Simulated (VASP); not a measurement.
**A slab model of CdF2 (111), 2 units**

Aim: model CdF2 (111), 2 units by a slab and find how far its highest filled level lies below the vacuum.

Calculated with VASP 6.6.1; PBE; plane waves and PAW (F, Cd).

Most raw output is cut from this account.

**1. Starting point**

The cell holds 6 atoms: 4 F and 2 Cd. Its edges and angles: a = 3.811 Å, b = 3.811 Å, c = 22.668 Å, α = 90.0°, β = 90.0°, γ = 120.0°. It derives from CdF2 (fluorite CdF2). Vacuum lies along c.

**2. Relaxing the slab**

All atoms relax at the fixed cell.

Contents of INCAR:

```
SYSTEM = CdF2
PREC = Normal
ENCUT = 400
EDIFF = 1E-05
NELM = 120
ISMEAR = 0
SIGMA = 0.05
LREAL = .FALSE.
ALGO = Fast
GGA = PE
NBANDS = 32
LORBIT = 11
LWAVE = .FALSE.
LCHARG = .FALSE.
KPAR = 2
LASPH = .TRUE.
IBRION = 2
NSW = 40
ISIF = 2
EDIFFG = -0.03
POTIM = 0.4
MAXMIX = 40
IDIPOL = 3
LDIPOL = .TRUE.
DIPOL = 0.5 0.5 0.5
```

Contents of POSCAR:

```
CdF2
1.0
    3.8113055500      0.0000000000      0.0000000000
   -1.9056527800      3.3006874300      0.0000000000
    0.0000000000      0.0000000000     22.6678769264
F Cd
4 2
Direct
    0.6666666700      0.3333333300      0.3970376242
    0.0000000000      0.0000000000      0.4656792081
    0.3333333300      0.6666666700      0.5343207919
    0.6666666700      0.3333333300      0.6029623758
    0.3333333300      0.6666666700      0.4313584161
    0.0000000000      0.0000000000      0.5686415839
```

Contents of KPOINTS:

```
Automatic mesh
0
Gamma
12 12 1
0 0 0
```

The projector-augmented-wave data sets are F and Cd (PBE family, release 64).

The run is started by

```sh
$ mpirun -np 2 vasp_std
```

Run time: 3.4 min. Hardware: 2 MPI ranks of AMD EPYC 7R43, shared host; peak memory 0.48 GiB.

The gap is read on the k-mesh alone, so it is an upper bound where the band edges lie off the mesh. The run keeps the 12 symmetry operations of its start, so it cannot find a distortion of lower symmetry.

The steps of the relaxation:

| step | energy less that of the first step (eV) | largest force (eV/Å) |
| --- | --- | --- |
| 1 | 0.0000 | 0.3153 |
| 2 | -0.0109 | 0.3036 |
| 3 | -0.0367 | 0.2411 |
| 4 | -0.0563 | 0.1740 |
| 5 | -0.0608 | 0.0335 |
| 6 | -0.0609 | 0.0223 |

The atoms that moved most (Å):

| atom | dx | dy | dz | length |
| --- | --- | --- | --- | --- |
| F1 | 0.000 | 0.000 | -0.141 | 0.141 |
| F4 | 0.000 | 0.000 | 0.141 | 0.141 |
| Cd5 | 0.000 | 0.000 | -0.075 | 0.075 |
| Cd6 | 0.000 | 0.000 | 0.075 | 0.075 |
| F3 | 0.000 | 0.000 | 0.026 | 0.026 |
| F2 | 0.000 | 0.000 | -0.026 | 0.026 |

Final coordinates:

```xyz
6
Lattice="3.8113 0.0000 0.0000 -1.9057 3.3007 0.0000 0.0000 0.0000 22.6679" Properties=species:S:1:pos:R:3
F     1.9057    1.1002    8.8587
F     0.0000    0.0000   10.5301
F     0.0000    2.2005   12.1378
F     1.9057    1.1002   13.8091
Cd    0.0000    2.2005    9.7029
Cd    0.0000    0.0000   12.9650
```

This step gave:

* electronic cycles: 54
* electrons: 52
* free energy (TOTEN): -21.46 eV
* Fermi energy: -6.251 eV
* metallic: no
* dipole moment: 0, 0, -3.00e-6 e·Å
* gap on the k-mesh: 3.253 eV
* least direct gap on the k-mesh: 3.489 eV

The run ended after 6 ionic steps, 0.061 eV below its first step, once the forces on the free atoms met EDIFFG = -0.03.

**3. Potential and states of the slab**

A static run writes the electrostatic potential without exchange and correlation (LVHAR), which is flat in the vacuum and gives the level to count from. The dipole correction cancels the field that unlike faces would set up across the vacuum.

Contents of INCAR:

```
SYSTEM = CdF2
PREC = Normal
ENCUT = 400
EDIFF = 1E-06
NELM = 120
ISMEAR = 0
SIGMA = 0.05
LREAL = .FALSE.
ALGO = Fast
GGA = PE
NBANDS = 42
LORBIT = 11
LWAVE = .FALSE.
LCHARG = .TRUE.
LASPH = .TRUE.
IDIPOL = 3
LDIPOL = .TRUE.
DIPOL = 0.5 0.5 0.5
LVHAR = .TRUE.
LVACPOTAV = .TRUE.
LELF = .TRUE.
NEDOS = 1500
```

Contents of POSCAR:

```
CdF2
1.0
    3.8113055500      0.0000000000      0.0000000000
   -1.9056527800      3.3006874300      0.0000000000
    0.0000000000      0.0000000000     22.6678769264
F Cd
4 2
Direct
    0.6666666700      0.3333333300      0.3908063089
    0.0000000000      0.0000000000      0.4645373040
    0.3333333300      0.6666666700      0.5354626960
    0.6666666700      0.3333333300      0.6091936911
    0.3333333300      0.6666666700      0.4280468533
    0.0000000000      0.0000000000      0.5719531467
```

KPOINTS is that of step 2.

Contents of KPOINTS_OPT:

```
Line mode
14
Line-mode
Reciprocal
  0.00000000   0.00000000   0.00000000 GAMMA
  0.50000000   0.00000000   0.00000000 M

  0.50000000   0.00000000   0.00000000 M
  0.33333333   0.33333333   0.00000000 K

  0.33333333   0.33333333   0.00000000 K
  0.00000000   0.00000000   0.00000000 GAMMA
```

The run is started by

```sh
$ mpirun -np 2 vasp_std
```

Elapsed: 3 min, on 2 MPI ranks; peak memory 0.44 GiB.

This step gave:

```yaml
electronic_cycles: 19
fermi_energy: -6.262 eV
least_gap_on_mesh_and_path: 3.254 eV
least_direct_gap_on_mesh_and_path: 3.490 eV
vacuum_levels: 1.924, 1.924 eV
ionisation_potentials_of_the_upper_and_lower_face: 8.405, 8.405 eV
electron_affinities_of_the_upper_and_lower_face: 5.150, 5.150 eV
```

Electronic bands along the path, in eV, zero at the valence-band top; v1 is the highest filled band, c1 the lowest empty one:

| point | v4 | v3 | v2 | v1 | c1 | c2 | c3 | c4 |
| --- | --- | --- | --- | --- | --- | --- | --- | --- |
| Γ | -0.25 | -0.25 | -0.24 | -0.24 | 3.25 | 4.57 | 7.55 | 8.18 |
| 0.54 of the way | -0.34 | -0.29 | -0.20 | -0.10 | 4.92 | 5.71 | 8.47 | 8.98 |
| M | -0.36 | -0.23 | -0.14 | 0.00 | 6.64 | 6.83 | 9.15 | 9.27 |
| 0.54 of the way | -0.35 | -0.27 | -0.13 | -0.07 | 6.81 | 6.97 | 9.63 | 9.68 |
| K | -0.27 | -0.21 | -0.21 | -0.09 | 7.05 | 7.05 | 10.36 | 10.37 |
| 0.46 of the way | -0.40 | -0.27 | -0.26 | -0.07 | 5.33 | 6.02 | 8.78 | 9.21 |
| Γ | -0.25 | -0.25 | -0.24 | -0.24 | 3.25 | 4.57 | 7.55 | 8.18 |

Of the projections kept (F, Cd), the largest for each band there; the rest of the weight can lie on other orbitals:

| point | v4 | v3 | v2 | v1 | c1 | c2 | c3 | c4 |
| --- | --- | --- | --- | --- | --- | --- | --- | --- |
| Γ | F 0.76 | F 0.76 | F 0.76 | F 0.76 | Cd 0.72 | Cd 0.63 | F 0.57 | Cd 0.57 |
| M | F 0.99 | F 0.95 | F 0.82 | F 0.86 | Cd 0.61 | Cd 0.65 | Cd 0.74 | F 0.58 |
| K | F 0.94 | F 0.91 | F 0.91 | F 0.94 | Cd 0.63 | Cd 0.63 | F 0.60 | Cd 0.58 |
| Γ | F 0.76 | F 0.76 | F 0.76 | F 0.76 | Cd 0.72 | Cd 0.63 | F 0.57 | Cd 0.57 |

The density of states has structure finer than the step of the table below, so its rows give means over 1 eV, whole bins alone (the curve runs from -12.0 to 11.2 eV). Peaks (eV: height): total -5.1: 23.7, -4.5: 44.0, -1.6: 11.7, -0.3: 24.0; F p -2.9: 3.81, -1.6: 7.65, -0.9: 7.04, -0.3: 17.6; Cd s -2.9: 0.764, 5.8: 0.810, 6.5: 1.37, 6.8: 2.29; Cd p 9.2: 0.619, 9.6: 0.642, 9.9: 0.514, 11.0: 0.598; Cd d -5.1: 18.7, -4.5: 41.1.

Means over bins of 0.080 eV. Density of states against energy, zero at the valence-band top; means over each step; values in states/eV/cell:

| energy (eV) | total | F p | Cd s | Cd p | Cd d |
| --- | --- | --- | --- | --- | --- |
| -6 | 0.00343 | 4.7e-4 | 0 | 0 | 0.00256 |
| -5 | 16.8 | 1.06 | 0.0171 | 0.0131 | 14.4 |
| -4 | 3.25 | 0.0501 | 0.00139 | 6.6e-4 | 3.04 |
| -3 | 2.73 | 1.46 | 0.270 | 0.0118 | 0.230 |
| -2 | 6.23 | 3.92 | 0.116 | 0.170 | 0.449 |
| -1 | 6.24 | 4.35 | 0.0325 | 0.113 | 0.402 |
| 0 | 8.82 | 6.52 | 0.00216 | 0.0100 | 0.826 |
| 1 | 0 | 0 | 0 | 0 | 0 |
| 2 | 0 | 0 | 0 | 0 | 0 |
| 3 | 0.0750 | 0.00553 | 0.0266 | 1.8e-4 | 3.1e-4 |
| 4 | 0.312 | 0.0423 | 0.105 | 0.00266 | 0.00147 |
| 5 | 0.842 | 0.150 | 0.268 | 0.0173 | 0.00336 |
| 6 | 1.34 | 0.296 | 0.474 | 0.0255 | 0.00716 |
| 7 | 1.44 | 0.356 | 0.595 | 0.0171 | 0.00877 |
| 8 | 0.824 | 0.0586 | 0.0187 | 0.0449 | 0.00270 |
| 9 | 2.81 | 0.157 | 0.0970 | 0.226 | 0.00875 |
| 10 | 4.23 | 0.269 | 0.162 | 0.375 | 0.0162 |

The planar average of the electrostatic potential oscillates, so the rows of the table below give means over windows of 1 Å about each position, cut where the curve ends. Its maxima inside the range that stand out by 2 % of the span (Å: eV): 9.6: 0.900, 11.3: 6.53, 13.1: 0.899. Its minima: 9.0: -1.33, 10.3: -1.44, 12.3: -1.44, 13.7: -1.33.

Zero at the Fermi level. Table of planar average of the electrostatic potential by height; means over each step:

| height (Å) | planar average of the electrostatic potential (eV) |
| --- | --- |
| 0 | 8.19 |
| 1 | 8.19 |
| 2 | 8.19 |
| 3 | 8.19 |
| 4 | 8.19 |
| 5 | 8.19 |
| 6 | 8.18 |
| 7 | 8.15 |
| 8 | 6.95 |
| 9 | 0.0237 |
| 10 | -0.0576 |
| 11 | 3.76 |
| 12 | 1.23 |
| 13 | 0.342 |
| 14 | 1.84 |
| 15 | 7.84 |
| 16 | 8.17 |
| 17 | 8.18 |
| 18 | 8.19 |
| 19 | 8.19 |
| 20 | 8.19 |
| 21 | 8.19 |
| 22 | 8.19 |

Density of states in the PAW spheres, an atom over height of the layer and energy from the Fermi level.

Ten even steps from '_' (0.0 states/eV) to '@' (9.9 states/eV), each cell a mean:
```
____________
____________
--__::::__--
::________::
..________..
..__....__..
..__....__..
____________
____________
____________
____________
____________
____________
__@@____@@__
__##____##__
__==____==__
____________
____________
____________
____________
____________
____________
```
Columns: height of the layer (Å) from 8.9 to 13.8 (not evenly spaced); rows upwards: energy from the Fermi level (eV) from -7.9 to 0.5.

ELF in the ca plane at fractional y = 0.000, with atoms of F and Cd within 0.2 Å of it. It is the smooth field of the valence electrons, not physical close to the nuclei.

Ten even steps from '0' (0.00 × 1e-1) to '9' (8.03 × 1e-1), each cell a mean:
```
00000000000000000003002699994120002210000000
00000000000000000300000279972022122100000000
00000000000000000010000013310001111001200000
00000000000000002211110000000110001110000000
00000000000000000112211111001331013432100000
00000000000000000111210110001221002321020000
00000000000000000301100001100000100110000000
00000000000000000000000147741012221000010000
00000000000000000000001499983121012200000000
00000000000000000002033797894120002210000000
```
Columns run along c (16.0 Å, from fractional 0.06 to 0.76 of the cell), rows up along a (3.8 Å). Atoms in or near the plane, at fractional coordinates: F at (0.46, 0.00), Cd at (0.57, 0.00).

Electrostatic potential energy in the ca plane at fractional y = 0.000, with atoms of F and Cd within 0.2 Å of it. With pseudopotentials it is smooth inside the atoms' cores, unlike the true potential.

Values in eV, 6 rows by 16 columns, each cell a mean:
```
  2   2   2   2   2   2   2   1  -1 -13  -4 -15 -14  -2   1   2
  2   2   2   2   2   2   2   0  -2  -1   0  -7  -6   0   2   2
  2   2   2   2   2   2   2   0  -6  -3   1   0   0   2   2   2
  2   2   2   2   2   2   2   0  -5  -2   1  -1  -1   1   2   2
  2   2   2   2   2   2   2   1  -1  -3  -1 -10  -9   0   2   2
  2   2   2   2   2   2   2   1  -2 -16  -5 -15 -15  -2   1   2
```
Columns run along c (16.0 Å, from fractional 0.06 to 0.76 of the cell; values clipped at the 3rd and 97th percentile), rows up along a (3.8 Å). Atoms in or near the plane, at fractional coordinates: F at (0.46, 0.00), Cd at (0.57, 0.00).

Valence density in the ca plane at fractional y = 0.000, with atoms of F and Cd within 0.2 Å of it. It is the smooth field of the valence electrons, not physical close to the nuclei.

Values in units of 1e0 e/Å³, 6 rows by 16 columns, each cell a mean:
```
0.0 0.0 0.0 0.0 0.0 0.0 0.0 0.0 0.4 4.4 0.4 3.2 2.5 0.1 0.0 0.0
0.0 0.0 0.0 0.0 0.0 0.0 0.0 0.0 0.1 0.3 0.1 0.4 0.3 0.0 0.0 0.0
0.0 0.0 0.0 0.0 0.0 0.0 0.0 0.1 0.2 0.1 0.1 0.1 0.1 0.1 0.0 0.0
0.0 0.0 0.0 0.0 0.0 0.0 0.0 0.1 0.2 0.1 0.1 0.1 0.1 0.0 0.0 0.0
0.0 0.0 0.0 0.0 0.0 0.0 0.0 0.0 0.2 0.7 0.1 0.8 0.6 0.0 0.0 0.0
0.0 0.0 0.0 0.0 0.0 0.0 0.0 0.0 0.5 6.9 0.6 4.4 3.5 0.1 0.0 0.0
```
Columns run along c (16.0 Å, from fractional 0.06 to 0.76 of the cell), rows up along a (3.8 Å). Atoms in or near the plane, at fractional coordinates: F at (0.46, 0.00), Cd at (0.57, 0.00).

The map of layer states is cut here 0.5 eV above the Fermi level, so it leaves out the states above that.

The vacuum level lies 8.40 eV above the highest filled level at the upper face; both faces agree, as the slab has next to no dipole.

The program found no field-free point at its default tolerance, and its printed vacuum level lies off the flat part of the planar average, by -0.02 eV at the upper face; the levels here are read from the flat part.

**4. The slab in a field, field -0.1**

A field across the slab, with the atoms held, gives the electronic response: the dipole changes linearly with the field, and the energy has a linear term from the slab's own dipole and a quadratic one from its polarisability.

Contents of INCAR:

```
SYSTEM = CdF2
PREC = Normal
ENCUT = 400
EDIFF = 1E-06
NELM = 120
ISMEAR = 0
SIGMA = 0.05
LREAL = .FALSE.
ALGO = Fast
GGA = PE
NBANDS = 32
LORBIT = 11
LWAVE = .FALSE.
LCHARG = .FALSE.
KPAR = 2
LASPH = .TRUE.
IDIPOL = 3
LDIPOL = .TRUE.
DIPOL = 0.5 0.5 0.5
EFIELD = -0.1
LVHAR = .TRUE.
```

POSCAR is that of step 3.

KPOINTS is that of step 3.

The run is started by

```sh
$ mpirun -np 2 vasp_std
```

The job ended after 98 s (2 MPI ranks; peak memory 0.45 GiB; 3.2 min of CPU time).

This step gave:

```yaml
fermi_energy: -6.208 eV
dipole_moment: 0, 0, -0.02936 e·Å
gap_on_the_k_mesh: 3.228 eV
least_direct_gap_on_the_k_mesh: 3.426 eV
```

The planar average of the electrostatic potential oscillates, so the rows of the table below give means over windows of 1 Å about each position, cut where the curve ends. Its maxima inside the range that stand out by 2 % of the span (Å: eV): 7.1: 7.89, 9.6: 0.785, 11.3: 6.48, 13.1: 0.904, 22.3: 9.01. Its minima: 0.4: 7.25, 9.0: -1.46, 10.3: -1.54, 12.3: -1.46, 13.7: -1.31.

Zero at the Fermi level. The planar average of the electrostatic potential by height; means over each step:

| height (Å) | planar average of the electrostatic potential (eV) |
| --- | --- |
| 0 | 7.51 |
| 1 | 7.31 |
| 2 | 7.41 |
| 3 | 7.51 |
| 4 | 7.61 |
| 5 | 7.71 |
| 6 | 7.81 |
| 7 | 7.88 |
| 8 | 6.76 |
| 9 | -0.110 |
| 10 | -0.162 |
| 11 | 3.69 |
| 12 | 1.20 |
| 13 | 0.345 |
| 14 | 1.87 |
| 15 | 7.95 |
| 16 | 8.37 |
| 17 | 8.49 |
| 18 | 8.59 |
| 19 | 8.69 |
| 20 | 8.79 |
| 21 | 8.89 |
| 22 | 8.95 |

Force by atom:

| atom | x (eV/Å) | y (eV/Å) | z (eV/Å) | size |
| --- | --- | --- | --- | --- |
| F1 | 0.0000 | 0.0000 | -0.0280 | 0.0280 |
| F2 | 0.0000 | 0.0000 | -0.0676 | 0.0676 |
| F3 | 0.0000 | 0.0000 | -0.0207 | 0.0207 |
| F4 | 0.0000 | 0.0000 | -0.0488 | 0.0488 |
| Cd5 | 0.0000 | 0.0000 | 0.0755 | 0.0755 |
| Cd6 | 0.0000 | 0.0000 | 0.0896 | 0.0896 |

VASP counts the dipole in electrons times Å, so a positive number points the physical dipole along −c. A positive EFIELD is likewise a physical field along −c.

Energy at zero smearing: -21.46329 eV.

**5. The slab in a field, field 0.1**

Edit INCAR of step 4 so:

```diff
@@ -19,3 +19,3 @@
 DIPOL = 0.5 0.5 0.5
-EFIELD = -0.1
+EFIELD = 0.1
 LVHAR = .TRUE.
```

POSCAR is that of step 4.

KPOINTS is that of step 4.

The run is started by

```sh
$ mpirun -np 2 vasp_std
```

It took 94 s on 2 MPI ranks; peak memory 0.45 GiB; 3.1 min of CPU time.

This step gave:

- Fermi energy: -6.241 eV
- dipole moment: 0, 0, 0.02936 e·Å

Zero at the Fermi level. Table of planar average of the electrostatic potential by height:

| height (Å) | planar average of the electrostatic potential (eV) |
| --- | --- |
| 0.0 | 8.17 |
| 0.5 | 9.04 |
| 1.0 | 8.99 |
| 1.5 | 8.94 |
| 2.0 | 8.89 |
| 2.5 | 8.84 |
| 3.0 | 8.79 |
| 3.5 | 8.74 |
| 4.0 | 8.69 |
| 4.5 | 8.64 |
| 5.0 | 8.59 |
| 5.5 | 8.54 |
| 6.0 | 8.48 |
| 6.5 | 8.43 |
| 7.0 | 8.36 |
| 7.5 | 8.22 |
| 8.0 | 7.61 |
| 8.5 | 3.41 |
| 9.0 | -1.25 |
| 9.5 | 0.849 |
| 10.0 | 0.320 |
| 10.5 | -1.05 |
| 11.0 | 4.61 |
| 11.5 | 6.13 |
| 12.0 | 0.234 |
| 12.5 | -0.854 |
| 13.0 | 0.811 |
| 13.5 | -1.06 |
| 14.0 | 0.969 |
| 14.5 | 6.78 |
| 15.0 | 7.80 |
| 15.5 | 7.92 |
| 16.0 | 7.90 |
| 16.5 | 7.86 |
| 17.0 | 7.81 |
| 17.5 | 7.76 |
| 18.0 | 7.71 |
| 18.5 | 7.66 |
| 19.0 | 7.61 |
| 19.5 | 7.56 |
| 20.0 | 7.51 |
| 20.5 | 7.46 |
| 21.0 | 7.41 |
| 21.5 | 7.36 |
| 22.0 | 7.31 |
| 22.5 | 7.63 |

Force by atom:

| atom | x (eV/Å) | y (eV/Å) | z (eV/Å) | size |
| --- | --- | --- | --- | --- |
| F1 | 0.0000 | 0.0000 | 0.0481 | 0.0481 |
| F2 | 0.0000 | 0.0000 | 0.0185 | 0.0185 |
| F3 | 0.0000 | 0.0000 | 0.0655 | 0.0655 |
| F4 | 0.0000 | 0.0000 | 0.0274 | 0.0274 |
| Cd5 | 0.0000 | 0.0000 | -0.0868 | 0.0868 |
| Cd6 | 0.0000 | 0.0000 | -0.0727 | 0.0727 |

Energy at zero smearing: -21.46329 eV.

**6. Putting the energies together**

This step: slab, PBE; plane waves and PAW (VASP 6.6.1).

No new run; the numbers come from the runs before.

Numbers from this step:

| Property | Result |
| --- | --- |
| polarisability per area of the slab or monolayer | 0.3360 Å |
| ionisation potential at the upper face | 8.404 eV |

VASP counts both for electrons: a positive EFIELD is a field along -c, and a positive dipole, in electrons times A, points along -c. Field, by row:

| EFIELD (eV/Å) | dipole along z (e Å) | energy change (eV) |
| --- | --- | --- |
| -0.1 | -0.02936 | -0.001484 |
| 0 | -3.00e-6 | 0 |
| 0.1 | 0.02936 | -0.001484 |

The polarisability is the slope of the dipole against the field, as a volume for each unit of area.

**7. Summary of results**

```yaml
ionisation_potential_of_the_clean_slab: 8.40 eV
polarisability_per_area_of_the_slab_or_monolayer: 0.336 Å
```

**Reading.** The ionisation potential is 8.40 eV at both faces. The atom that ends on top (F) moved outwards by 0.14 Å, counted from the mean of all atoms. Semilocal band edges put the ionisation potential too low and the gap too small. The cell in the plane was kept as given and was not relaxed here. The slab has a gap, so the level below the vacuum is counted from the highest filled level.

[Lines on the potential files, build, host, timing and source positions are cut from VASP's logs without a mark.]

[Logs are printed without paths, hosts, clocks, repeated set-up lines and the standing remarks that a program may print on its own settings, such as how far it seeks lower states.]

[Hosts, paths, dates, database ids (printed as entryN), source tags and the programs' standing remarks are cut or masked in the printed files.]

[Runs that stopped without an error message from VASP are left out.]

[In band tables of VASP the shares of atoms and orbitals are scaled to a sum of 1 inside the atoms' spheres.]
